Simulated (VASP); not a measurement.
A convergence study with VASP on PbS (rock salt): a few settings are varied, all else stays as given below, so the limit is that of these other settings. The cell's lengths are 1 % over those of the tabulated start and one atom is moved, so it is off equilibrium.

```yaml
crystal:
  lattice:
    - [0.00000, 2.99970, 2.99970]
    - [2.99970, 0.00000, 2.99970]
    - [2.99970, 2.99970, 0.00000]
  atoms:
    - { symbol: Pb, position: [0.00000, 0.00000, 0.00000] }
    - { symbol: S, position: [0.48990, 0.51010, 0.51010] }
```

All values below come from PBEsol GGA, VASP's PBE PAW potentials (set 64) (plane waves; VASP). The last row used: LREAL = Auto, 600 eV cut-off, 7×7×7 Γ-centred mesh, Gaussian smearing of 0.050 eV, potentials Pb_d S.

```
setting                                        E (eV/atom)  pressure (GPa)  plane waves
---------------------------------------------  -----------  --------------  -----------
ENCUT = 300, LREAL = .FALSE., PREC = Normal        -4.7182           -3.11          646
ENCUT = 400, LREAL = .FALSE., PREC = Normal        -4.7187             ___          990
ENCUT = 500, LREAL = .FALSE., PREC = Normal        -4.7187           -2.67         1383
ENCUT = 600, LREAL = .FALSE., PREC = Normal        -4.7189           -2.62         1823
ENCUT = 500, LREAL = .FALSE., PREC = Accurate      -4.7187           -2.67         1383
ENCUT = 600, LREAL = .FALSE., PREC = Accurate      -4.7189           -2.62         1823
ENCUT = 300, LREAL = Auto, PREC = Normal           -4.7171           -3.09          646
ENCUT = 400, LREAL = Auto, PREC = Normal           -4.7190           -2.61          990
ENCUT = 500, LREAL = Auto, PREC = Normal           -4.7194           -2.57         1383
ENCUT = 600, LREAL = Auto, PREC = Normal           -4.7215           -2.83         1823
ENCUT = 300, LREAL = Auto, PREC = Accurate         -4.7188           -3.11          646
ENCUT = 400, LREAL = Auto, PREC = Accurate         -4.7185           -2.65          990
ENCUT = 500, LREAL = Auto, PREC = Accurate         -4.7195           -2.65         1383
ENCUT = 600, LREAL = Auto, PREC = Accurate         -4.7195           -2.63         1823
```

With LREAL = Auto the projectors are applied in real space. This is an approximation, and its error scatters from one cut-off to the next, most visibly here at PREC = Normal.

**Question.** Fill in the missing entry.

**Answer.** 
- ENCUT = 400, LREAL = .FALSE., PREC = Normal, pressure (GPa): -2.66

Left out are rungs that failed or repeat a setting and relaxations that didn't move; long series are thinned to 24 rows.

The compound is PbS in the rock salt structure. The cell was not relaxed at this level, it is distorted from the ideal structure.
